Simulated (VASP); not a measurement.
A run of VASP 6.6.1 is set up as follows.

File INCAR:

```
PREC     = Accurate       # precision mode
ENCUT    = 520            # plane-wave cutoff, eV
EDIFF    = 1E-6           # SCF threshold, eV
ISMEAR   = 0              # smearing method
SIGMA    = 0.01           # smearing width, eV
LREAL    = False          # projectors in reciprocal space
LASPH    = True           # aspherical terms in the spheres
NELM     = 100            # most SCF steps
ALGO     = Normal         # electronic algorithm
ISIF     = 2              # what is computed and relaxed
LWAVE    = False          # write WAVECAR
LCHARG   = False          # write CHGCAR
GGA      = PE             # functional
NBANDS   = 25             # bands
```

The input KPOINTS:

```
regular mesh
0
Gamma
  1 1 1
```

POSCAR

```
GaCl3
1.0
   11.0000000000      0.0000000000      0.0000000000
    0.0000000000     13.0000000000      0.0000000000
    0.0000000000      0.0000000000     13.0000000000
Cl Ga
3 1
Direct
    0.5732300000      0.5491940000      0.6185450000
    0.4852110000      0.3628740000      0.4203520000
    0.4251500000      0.6406850000      0.3862660000
    0.5002420000      0.5164880000      0.4766600000
```

Potentials or basis: VASP PAW PBE potentials, release 64 (Cl, Ga_d).

Launch:

```sh
$ cat potpaw_PBE.64/Cl/POTCAR potpaw_PBE.64/Ga_d/POTCAR > POTCAR
$ mpirun -np 1 vasp_gam > vasp.out
```

(1) Predict the largest force.

(2) Estimate the gap between the frontier levels.

## Answers

(1) 1.446 eV/Å.

(2) 4.79 eV.

The PBE single point behind this (4 atoms in its input) needed 1.7 min of wall time on one MPI rank of Intel Xeon 6975P-C (Granite Rapids). The host was shared with other jobs, which can slow a run.
